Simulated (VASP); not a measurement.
# Which face does La expose?, part 5 of 5

Aim: compare the low-index faces of La at one level of theory.

VASP 6.6.1; PBE; plane waves and PAW (La).

So far. Step 5 (Potential and states of the slab, 8 atoms, face …): The vacuum level lies 3.15 eV above the Fermi level at the upper face; both faces agree, as the slab has next to no dipole. Step 6 (Surface relaxation, 12 atoms, face La(10-10)): The run ended after 5 ionic steps, 0.035 eV below its first step, once the forces on the free atoms met EDIFFG = -0.03.

## (7) Potential and states of the slab, 12 atoms, face La(10-10)

Contents of INCAR:

```
SYSTEM = La
PREC = Normal
ENCUT = 320
EDIFF = 1E-06
NELM = 120
ISMEAR = 1
SIGMA = 0.15
LREAL = .FALSE.
ALGO = Fast
GGA = PE
NBANDS = 81
LASPH = .TRUE.
LORBIT = 11
LWAVE = .FALSE.
LCHARG = .TRUE.
KPAR = 4
IDIPOL = 3
LDIPOL = .TRUE.
DIPOL = 0.5 0.5 0.5
LVHAR = .TRUE.
LVACPOTAV = .TRUE.
NEDOS = 1500
```

Contents of POSCAR:

```
La
1.0
    3.7830110689      0.0000000000      0.0000000000
    0.0000000000      6.0824390053      0.0000000000
    0.0000000000      0.0000000000     32.4729796718
La
12
Direct
    0.0000000000      0.0000000000      0.2328723756
    0.5000000000      0.0000000000      0.3296994576
    0.5000000000      0.5000000000      0.2657282907
    0.0000000000      0.0000000000      0.4330827697
    0.0000000000      0.5000000000      0.3643147780
    0.5000000000      0.0000000000      0.5335652284
    0.5000000000      0.5000000000      0.4664347716
    0.0000000000      0.0000000000      0.6356852220
    0.0000000000      0.5000000000      0.5669172303
    0.5000000000      0.0000000000      0.7342717093
    0.5000000000      0.5000000000      0.6703005424
    0.0000000000      0.5000000000      0.7671276244
```

Contents of KPOINTS:

```
Automatic mesh
0
Gamma
8 5 1
0 0 0
```

Potentials, in the order of the species: La (PBE family, release 64).

Started as:

```
$ mpirun -np 4 vasp_std
```

What it wrote:

```text
[... set-up lines as in an earlier step ...]
 entering main loop
       N       E                     dE             d eps       ncg     rms          rms(c)
DAV:   1     0.191784333717E+04    0.19178E+04   -0.34437E+04  2518   0.137E+03
DAV:   2     0.656446672260E+03   -0.12614E+04   -0.12318E+04  3310   0.422E+02
DAV:   3     0.635487940047E+02   -0.59290E+03   -0.58687E+03  3822   0.309E+02
DAV:   4    -0.404412064541E+02   -0.10399E+03   -0.10127E+03  4328   0.129E+02
DAV:   5    -0.565994285455E+02   -0.16158E+02   -0.15644E+02  4844   0.612E+01    0.108E+01
RMM:   6    -0.663429858000E+02   -0.97436E+01   -0.91873E+01  3884   0.599E+01    0.123E+01
RMM:   7    -0.522212408330E+02    0.14122E+02   -0.27662E+01  3446   0.292E+01    0.634E+00
RMM:   8    -0.527358148676E+02   -0.51457E+00   -0.25610E+01  4320   0.139E+01    0.407E+00
RMM:   9    -0.539921948999E+02   -0.12564E+01   -0.19560E+01  4391   0.910E+00    0.203E+00
RMM:  10    -0.546889516493E+02   -0.69676E+00   -0.11177E+01  4322   0.790E+00    0.145E+00
RMM:  11    -0.552578656247E+02   -0.56891E+00   -0.60083E+00  4329   0.488E+00    0.108E+00
RMM:  12    -0.554282771315E+02   -0.17041E+00   -0.31216E+00  4404   0.335E+00    0.965E-01
RMM:  13    -0.556005438222E+02   -0.17227E+00   -0.20629E+00  4556   0.220E+00    0.102E+00
RMM:  14    -0.557328526589E+02   -0.13231E+00   -0.14222E+00  4733   0.165E+00    0.110E+00
RMM:  15    -0.556594557409E+02    0.73397E-01   -0.11443E+00  4328   0.228E+00    0.799E-01
RMM:  16    -0.560362922223E+02   -0.37684E+00   -0.14533E+00  4279   0.199E+00    0.137E+00
RMM:  17    -0.565068008502E+02   -0.47051E+00   -0.20501E+00  4329   0.184E+00    0.189E+00
RMM:  18    -0.568247200257E+02   -0.31792E+00   -0.14815E+00  4436   0.142E+00    0.224E+00
RMM:  19    -0.567774338915E+02    0.47286E-01   -0.10732E+00  4389   0.111E+00    0.222E+00
RMM:  20    -0.565477729147E+02    0.22966E+00   -0.60886E-01  4293   0.104E+00    0.201E+00
RMM:  21    -0.559080836583E+02    0.63969E+00   -0.90091E-01  4607   0.204E+00    0.966E-01
RMM:  22    -0.558966622633E+02    0.11421E-01   -0.16058E+00  4717   0.209E+00    0.564E-01
RMM:  23    -0.559726406451E+02   -0.75978E-01   -0.52375E-01  4618   0.110E+00    0.683E-01
RMM:  24    -0.559781015770E+02   -0.54609E-02   -0.37097E-01  4472   0.743E-01    0.561E-01
RMM:  25    -0.560075936629E+02   -0.29492E-01   -0.23163E-01  4631   0.601E-01    0.683E-01
RMM:  26    -0.560081457515E+02   -0.55209E-03   -0.16598E-01  4341   0.557E-01    0.590E-01
RMM:  27    -0.561197909069E+02   -0.11165E+00   -0.73195E-01  4791   0.227E+00    0.975E-01
RMM:  28    -0.561311683642E+02   -0.11377E-01   -0.26082E-01  4545   0.742E-01    0.969E-01
RMM:  29    -0.560354243992E+02    0.95744E-01   -0.70654E-02  4459   0.654E-01    0.655E-01
RMM:  30    -0.560234741627E+02    0.11950E-01   -0.47655E-01  4847   0.161E+00    0.415E-01
[...]
RMM:  34    -0.560019972467E+02    0.37256E-02   -0.25667E-02  4134   0.250E-01    0.153E-01
RMM:  35    -0.559993502601E+02    0.26470E-02   -0.32717E-02  4288   0.314E-01    0.552E-02
RMM:  36    -0.560011053632E+02   -0.17551E-02   -0.19238E-02  4178   0.178E-01    0.517E-02
RMM:  37    -0.560030170377E+02   -0.19117E-02   -0.18888E-02  4194   0.141E-01    0.490E-02
RMM:  38    -0.560043858313E+02   -0.13688E-02   -0.12801E-02  3885   0.122E-01    0.518E-02
RMM:  39    -0.560059225477E+02   -0.15367E-02   -0.14211E-02  4252   0.148E-01    0.596E-02
RMM:  40    -0.560070392313E+02   -0.11167E-02   -0.10807E-02  4049   0.115E-01    0.484E-02
RMM:  41    -0.560086675480E+02   -0.16283E-02   -0.11817E-02  3998   0.119E-01    0.626E-02
RMM:  42    -0.560090091744E+02   -0.34163E-03   -0.73166E-03  3674   0.960E-02    0.564E-02
RMM:  43    -0.560094332717E+02   -0.42410E-03   -0.74963E-03  3878   0.928E-02    0.499E-02
RMM:  44    -0.560097943922E+02   -0.36112E-03   -0.52746E-03  3347   0.739E-02    0.451E-02
RMM:  45    -0.560103207998E+02   -0.52641E-03   -0.54791E-03  2776   0.651E-02    0.456E-02
WARNING in EDDRMM: call to ZHEGV failed, returncode =   8  4     49
RMM:  46    -0.560106865964E+02   -0.36580E-03   -0.40294E-03  2698   0.626E-02    0.447E-02
RMM:  47    -0.560111085473E+02   -0.42195E-03   -0.41167E-03  2674   0.587E-02    0.461E-02
RMM:  48    -0.560113089174E+02   -0.20037E-03   -0.31047E-03  3274   0.585E-02    0.417E-02
RMM:  49    -0.560113652938E+02   -0.56376E-04   -0.48917E-03  4812   0.122E-01    0.926E-03
RMM:  50    -0.560116175922E+02   -0.25230E-03   -0.25654E-03  3793   0.601E-02    0.901E-03
WARNING in EDDRMM: call to ZHEGV failed, returncode =   8  4     10
RMM:  51    -0.560119998072E+02   -0.38221E-03   -0.32118E-03  4124   0.658E-02    0.191E-02
RMM:  52    -0.560120992776E+02   -0.99470E-04   -0.16394E-03  3477   0.528E-02    0.123E-02
RMM:  53    -0.560122695915E+02   -0.17031E-03   -0.20087E-03  3448   0.474E-02    0.655E-03
RMM:  54    -0.560123892712E+02   -0.11968E-03   -0.12622E-03  3318   0.449E-02    0.486E-03
RMM:  55    -0.560125353269E+02   -0.14606E-03   -0.14563E-03  2748   0.366E-02    0.355E-03
RMM:  56    -0.560126359861E+02   -0.10066E-03   -0.98511E-04  2676   0.379E-02    0.474E-03
RMM:  57    -0.560127469584E+02   -0.11097E-03   -0.10868E-03  2759   0.347E-02    0.497E-03
RMM:  58    -0.560128250529E+02   -0.78094E-04   -0.76926E-04  2689   0.355E-02    0.527E-03
RMM:  59    -0.560129053199E+02   -0.80267E-04   -0.81984E-04  2600   0.313E-02    0.502E-03
RMM:  60    -0.560129634418E+02   -0.58122E-04   -0.60112E-04  2608   0.305E-02    0.493E-03
RMM:  61    -0.560130260390E+02   -0.62597E-04   -0.62935E-04  2674   0.282E-02    0.467E-03
RMM:  62    -0.560130715803E+02   -0.45541E-04   -0.46870E-04  2566   0.287E-02    0.357E-03
RMM:  63    -0.560131189009E+02   -0.47321E-04   -0.47847E-04  2534   0.256E-02    0.333E-03
RMM:  64    -0.560131551119E+02   -0.36211E-04   -0.36774E-04  2557   0.257E-02    0.273E-03
RMM:  65    -0.560131915247E+02   -0.36413E-04   -0.36638E-04  2526   0.250E-02    0.259E-03
RMM:  66    -0.560132206695E+02   -0.29145E-04   -0.28773E-04  2554   0.251E-02    0.258E-03
RMM:  67    -0.560132485922E+02   -0.27923E-04   -0.27992E-04  2491   0.270E-02    0.276E-03
RMM:  68    -0.560132707328E+02   -0.22141E-04   -0.22460E-04  2468   0.247E-02    0.276E-03
RMM:  69    -0.560132919484E+02   -0.21216E-04   -0.21488E-04  2443   0.250E-02    0.284E-03
RMM:  70    -0.560133092142E+02   -0.17266E-04   -0.17429E-04  2427   0.240E-02    0.299E-03
RMM:  71    -0.560133253588E+02   -0.16145E-04   -0.16658E-04  2399   0.238E-02    0.290E-03
WARNING in EDDRMM: call to ZHEGV failed, returncode =   8  4     63
RMM:  72    -0.560133387688E+02   -0.13410E-04   -0.13746E-04  2366   0.202E-02    0.288E-03
RMM:  73    -0.560133514660E+02   -0.12697E-04   -0.12991E-04  2328   0.195E-02    0.285E-03
RMM:  74    -0.560133617663E+02   -0.10300E-04   -0.10487E-04  2215   0.165E-02    0.290E-03
RMM:  75    -0.560133716575E+02   -0.98912E-05   -0.10045E-04  2187   0.162E-02    0.298E-03
RMM:  76    -0.560133796098E+02   -0.79523E-05   -0.81278E-05  2104   0.148E-02    0.307E-03
RMM:  77    -0.560133870012E+02   -0.73915E-05   -0.76876E-05  2060   0.137E-02    0.299E-03
RMM:  78    -0.560133932081E+02   -0.62069E-05   -0.63209E-05  1897   0.135E-02    0.303E-03
RMM:  79    -0.560133989692E+02   -0.57611E-05   -0.59402E-05  1908   0.131E-02    0.304E-03
RMM:  80    -0.560134037843E+02   -0.48151E-05   -0.49175E-05  1807   0.122E-02    0.306E-03
RMM:  81    -0.560134082438E+02   -0.44594E-05   -0.46024E-05  1793   0.119E-02    0.307E-03
WARNING in EDDRMM: call to ZHEGV failed, returncode =   8  4     50
RMM:  82    -0.560134121129E+02   -0.38691E-05   -0.39499E-05  1692   0.113E-02    0.316E-03
RMM:  83    -0.560134154501E+02   -0.33372E-05   -0.34946E-05  1728   0.111E-02    0.308E-03
RMM:  84    -0.560134184834E+02   -0.30333E-05   -0.30936E-05  1687   0.107E-02    0.310E-03
RMM:  85    -0.560134211214E+02   -0.26380E-05   -0.26902E-05  1591   0.101E-02    0.313E-03
WARNING in EDDRMM: call to ZHEGV failed, returncode =   8  4     67
RMM:  86    -0.560134228767E+02   -0.17553E-05   -0.23398E-05  2133   0.110E-02    0.294E-03
WARNING in EDDRMM: call to ZHEGV failed, returncode =   6  3     69
RMM:  87    -0.560134249805E+02   -0.21039E-05   -0.21648E-05  2102   0.118E-02    0.290E-03
RMM:  88    -0.560134267550E+02   -0.17744E-05   -0.18580E-05  1999   0.116E-02    0.294E-03
RMM:  89    -0.560134283801E+02   -0.16252E-05   -0.16612E-05  1986   0.121E-02    0.292E-03
RMM:  90    -0.560134297370E+02   -0.13568E-05   -0.14226E-05  1820   0.120E-02    0.297E-03
RMM:  91    -0.560134308638E+02   -0.11269E-05   -0.14353E-05  2181   0.143E-02    0.190E-03
RMM:  92    -0.560134320005E+02   -0.11367E-05   -0.11586E-05  2110   0.164E-02    0.198E-03
RMM:  93    -0.560134333807E+02   -0.13802E-05   -0.13963E-05  2077   0.129E-02    0.196E-03
RMM:  94    -0.560134341251E+02   -0.74440E-06   -0.75891E-06  2057   0.137E-02
 [... a notice as in an earlier step ...]

   1 F= -.56013434E+02 E0= -.56007630E+02  d E =-.174128E-01
```

Elapsed: 12 min, on 4 MPI ranks of Intel Xeon 6975P-C (Granite Rapids), shared host; peak memory 1.9 GiB; 38 min of CPU time.

Parts of OUTCAR (step 7):

```text
   NELECT =     132.0000    total number of electrons

 E-fermi :   3.5627

 k-point     1 :       0.0000    0.0000    0.0000
  band No.  band energies     occupation
    ...
     59       2.4741      2.00000
     60       2.5294      2.00000
     61       2.5672      2.00000
     62       2.8959      2.00000
     63       3.3574      2.06573
     64       3.7630     -0.06767
     65       3.8574     -0.01786
     66       3.9354     -0.00247
     67       3.9731     -0.00075
     68       4.0371     -0.00007
    ...

  Total       -1.3386172     -2.4460771     -0.7597165      0.0000000      0.0000000      0.0000000
  in kB       -2.8703144     -5.2449724     -1.6290134      0.0000000      0.0000000      0.0000000
  external PRESSURE =      -3.2481001 kB  Pullay stress =       0.0000000 kB

 POSITION                                       TOTAL-FORCE (eV/Angst)
 -----------------------------------------------------------------------------------
      0.00000      0.00000      7.56206         0.000000      0.000000      0.010008
      1.89151      0.00000     10.70632         0.000000      0.000000      0.005463
      1.89151      3.04122      8.62899         0.000000      0.000000      0.023598
      0.00000      0.00000     14.06349         0.000000      0.000000     -0.022628
      0.00000      3.04122     11.83039         0.000000      0.000000      0.002552
      1.89151      0.00000     17.32645         0.000000      0.000000      0.023644
      1.89151      3.04122     15.14653         0.000000      0.000000     -0.023644
      0.00000      0.00000     20.64259         0.000000      0.000000     -0.002552
      0.00000      3.04122     18.40949         0.000000      0.000000      0.022628
      1.89151      0.00000     23.84399         0.000000      0.000000     -0.023598
      1.89151      3.04122     21.76666         0.000000      0.000000     -0.005463
      0.00000      3.04122     24.91092         0.000000      0.000000     -0.010008
 -----------------------------------------------------------------------------------
    total drift:                               -0.000000      0.000000      0.000000

  FREE ENERGIE OF THE ION-ELECTRON SYSTEM (eV)
  ---------------------------------------------------
  free  energy   TOTEN  =       -56.0134341251 eV

  energy  without entropy=      -55.9960212959  energy(sigma->0) =      -56.00762985

 vacuum level on the upper side and lower side of the slab         6.547         6.547

[... 9 parts as in an earlier step ...]

[... 9 further parts left out ...]
```

This step gave:

- electronic cycles: 94
- Fermi energy: 3.563 eV
- vacuum levels: 6.547, 6.547 eV
- work functions of the upper and lower face: 2.984, 2.984 eV

Zero at the Fermi level. Planar average of the electrostatic potential against height:

| height (Å) | planar average of the electrostatic potential (eV) |
| --- | --- |
| 0 | 2.99 |
| 1 | 2.99 |
| 2 | 2.99 |
| 3 | 2.98 |
| 4 | 2.96 |
| 5 | 2.82 |
| 6 | 1.90 |
| 7 | -5.21 |
| 8 | -12.4 |
| 9 | -7.73 |
| 10 | -3.49 |
| 11 | -11.5 |
| 12 | -9.88 |
| 13 | -1.09 |
| 14 | -10.9 |
| 15 | -11.8 |
| 16 | -2.03 |
| 17 | -8.28 |
| 18 | -12.1 |
| 19 | -4.77 |
| 20 | -4.07 |
| 21 | -11.6 |
| 22 | -9.22 |
| 23 | -2.30 |
| 24 | -11.9 |
| 25 | -11.1 |
| 26 | 0.272 |
| 27 | 2.58 |
| 28 | 2.93 |
| 29 | 2.98 |
| 30 | 2.98 |
| 31 | 2.99 |
| 32 | 2.99 |

Density of states in the PAW spheres, an atom over height of the layer and energy from the Fermi level.

Ten even steps from '_' (0.00 states/eV) to '@' (1.14 states/eV), each cell a mean:
```
@@**++==++====++==++**@@
@@%%##%%%%%%%%%%%%##%%@@
************************
++++++++========++++++++
==++****************++==
::::----------------::::
________________________
________________________
________________________
________________________
________________________
________________________
________________________
________________________
________________________
________________________
________________________
________________________
________________________
________________________
________________________
________________________
```
Columns: height of the layer (Å) from 7.6 to 24.9 (not evenly spaced); rows upwards: energy from the Fermi level (eV) from -7.9 to 0.5.

Valence density in the ca plane at fractional y = 0.000, with atoms of La within 0.2 Å of it. It is the smooth field of the valence electrons, not physical close to the nuclei.

Ten even steps from '0' (0.0 e/Å³) to '9' (1.6 e/Å³), each cell a mean:
```
76962000000000015976961000000000000000000000
99731000122100013799731000122100000000000000
44310002577520001244210002577410000000000000
11100014999941000011100015999830000000000000
00000016943961000000000027925951000000000000
00000015966951000000000026967941000000000000
22110013799731000122110014899620000000000000
77520001244210002477520001344210000000000000
99951000011000014999951000011000000000000000
42972000000000016943962000000000000000000000
```
Columns run along c (16.0 Å, from fractional 0.43 to 0.92 of the cell), rows up along a (3.8 Å). Atoms in or near the plane, at fractional coordinates: La at (0.43, 0.00), La at (0.53, 0.50), La at (0.64, 0.00), La at (0.73, 0.50).

The map of layer states is cut here 0.5 eV above the Fermi level, so it leaves out the states above that.

The vacuum level lies 2.98 eV above the Fermi level at the upper face; both faces agree, as the slab has next to no dipole.

The program found no field-free point at its default tolerance, but its printed level agrees with the flat part of the planar average.

On this mesh the fine structure of the density of states is sampling noise, and high empty states may be cut by the number of bands.

## (8) The faces side by side

This step: surfaces of a metal, PBE; plane waves and PAW (VASP 6.6.1).

Derived from the runs above.

Symmetric slabs, all atoms free. All faces:

| face | layers | area a surface atom (Å²) | work function (eV) | surface energy as cut (J/m²) | surface energy relaxed (J/m²) | change of the top spacing (%) |
| --- | --- | --- | --- | --- | --- | --- |
| La(0001) | 8 | 12.39 | 3.152 | 0.732 | 0.7098 | -3.95 |
| La(10-10) | 12 | 23.01 | 2.984 | 0.7796 | 0.7675 | -2.3 |

Each surface energy is the slab's energy less its number of atoms times the bulk energy of -4.8510 eV, over twice the cell's area.

## (9) What came out

```json
{
 "La(0001)": "0.71 J/m², 3.15 eV",
 "La(10-10)": "0.77 J/m², 2.98 eV"
}
```

The cheapest face is La(0001) at 0.71 J/m², against 0.77 for La(10-10). The work functions are 3.15 eV for La(0001) and 2.98 eV for La(10-10). The densest face has the highest work function, as the smoothing of the electron density over an open face lowers the surface dipole. The densest face is also the cheapest, since it cuts the fewest bonds an area. The top spacing changes by -4.0 % on La(0001) and -2.3 % on La(10-10). Of the two ends of the prism face, the one with the short outer spacing was run. One thickness was run for each face, and bulk and slab meshes don't match, which leaves some hundredths of a J/m². The cells are 1 × 1 and can't reconstruct. Spin-orbit coupling is left out, which matters for a heavy metal.

[Lines on the potential files, build, host, timing and source positions are cut from VASP's logs without a mark.]

[Logs are printed without paths, hosts, clocks, repeated set-up lines and the standing remarks that a program may print on its own settings, such as how far it seeks lower states.]

[Hosts, paths, dates, database ids (printed as entryN), source tags and the programs' standing remarks are cut or masked in the printed files.]

[Runs that stopped without an error message from VASP are left out.]

[In band tables of VASP the shares of atoms and orbitals are scaled to a sum of 1 inside the atoms' spheres.]
